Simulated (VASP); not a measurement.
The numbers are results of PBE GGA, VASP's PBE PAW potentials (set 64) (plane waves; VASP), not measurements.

A VASP calculation is set up with these files.

KPOINTS:
```
Automatic mesh
0
Gamma
4 4 2
0 0 0
```

**INCAR**
```
SYSTEM = BeO
PREC = Normal
ENCUT = 500
EDIFF = 1E-8
NELM = 100
ALGO = Normal
LREAL = .FALSE.
LASPH = .TRUE.
ISMEAR = 0
SIGMA = 0.01
GGA = PE
LWAVE = .TRUE.
LCHARG = .FALSE.
```

File POSCAR:
```
BeO
1
    1.3500000000    -2.3382690000     0.0000000000
    1.3500000000     2.3382690000     0.0000000000
    0.0000000000     0.0000000000     4.3800000000
Be O
2 2
Direct
  0.6666670000   0.3333330000   0.5000000000
  0.3333330000   0.6666670000   0.0000000000
  0.6666670000   0.3333330000   0.8780000000
  0.3333330000   0.6666670000   0.3780000000
```

POTCAR, in this order: Be_sv_GW O_GW_new (PBE.64 set). Program: vasp_std.

What VASP printed:

**OSZICAR**
```
       N       E                     dE             d eps       ncg     rms          rms(c)
DAV:   1     0.205224104409E+03    0.20522E+03   -0.13283E+04   254   0.229E+03
DAV:   2    -0.245013548835E+02   -0.22973E+03   -0.21804E+03   260   0.719E+02
DAV:   3    -0.441767267031E+02   -0.19675E+02   -0.19590E+02   320   0.214E+02
DAV:   4    -0.446474430795E+02   -0.47072E+00   -0.47042E+00   284   0.365E+01
DAV:   5    -0.446643914857E+02   -0.16948E-01   -0.16945E-01   320   0.674E+00    0.391E+01
DAV:   6    -0.422959195841E+02    0.23685E+01   -0.89353E+00   348   0.396E+01    0.295E+01
DAV:   7    -0.423630829501E+02   -0.67163E-01   -0.29276E-01   308   0.503E+00    0.131E+01
DAV:   8    -0.423816002955E+02   -0.18517E-01   -0.38577E-02   296   0.488E+00    0.137E+00
DAV:   9    -0.423808281454E+02    0.77215E-03   -0.28957E-03   362   0.115E+00    0.398E-01
DAV:  10    -0.423812615570E+02   -0.43341E-03   -0.51484E-04   272   0.282E-01    0.162E-02
DAV:  11    -0.423812690438E+02   -0.74868E-05   -0.38920E-05   372   0.862E-02    0.458E-02
DAV:  12    -0.423812683377E+02    0.70610E-06   -0.12980E-05   378   0.473E-02    0.844E-03
DAV:  13    -0.423812681823E+02    0.15539E-06   -0.19655E-06   354   0.203E-02    0.228E-03
DAV:  14    -0.423812681228E+02    0.59571E-07   -0.38478E-08   308   0.227E-03    0.222E-03
DAV:  15    -0.423812681071E+02    0.15638E-07   -0.13769E-09   232   0.742E-04    0.220E-03
DAV:  16    -0.423812681083E+02   -0.11989E-08   -0.27518E-10   220   0.295E-04
   1 F= -.42381268E+02 E0= -.42381268E+02  d E =0.000000E+00
```

**OUTCAR**
```
------------------------ aborting loop because EDIFF is reached ----------------------------------------
  FORCE on cell =-STRESS in cart. coord.  units (eV):
  Direction    XX          YY          ZZ          XY          YZ          ZX
  --------------------------------------------------------------------------------------
  Total       -5.0779312     -5.0779330     -5.0586293      0.0000000      0.0000000      0.0000000
  in kB     -294.2151621   -294.2152652   -293.0968092      0.0000000      0.0000000      0.0000000
  external PRESSURE =    -293.8424122 kB  Pullay stress =       0.0000000 kB
  volume of cell :       27.65
      direct lattice vectors                 reciprocal lattice vectors
     1.350000000 -2.338269000  0.000000000     0.370370370 -0.213833396  0.000000000
     1.350000000  2.338269000  0.000000000     0.370370370  0.213833396  0.000000000
     0.000000000  0.000000000  4.380000000     0.000000000  0.000000000  0.228310502
 POSITION                                       TOTAL-FORCE (eV/Angst)
 -----------------------------------------------------------------------------------
      1.35000     -0.77942      2.19000         0.000000      0.000000     -0.012878
      1.35000      0.77942      0.00000         0.000000     -0.000000     -0.012878
      1.35000     -0.77942      3.84564        -0.000000     -0.000000      0.012878
      1.35000      0.77942      1.65564         0.000000      0.000000      0.012878
 -----------------------------------------------------------------------------------
    total drift:                               -0.000193      0.002331     -0.034270
  FREE ENERGIE OF THE ION-ELECTRON SYSTEM (eV)
  ---------------------------------------------------
  free  energy   TOTEN  =       -42.3812681083 eV

  energy  without entropy=      -42.3812681083  energy(sigma->0) =      -42.38126811
```
(Selected blocks of OUTCAR.)

The compound is BeO in the wurtzite structure. The cell was not relaxed at this level. The k-mesh is coarse (spacing up to 0.72 per Å, 2π included), so the numbers may not be converged in it.
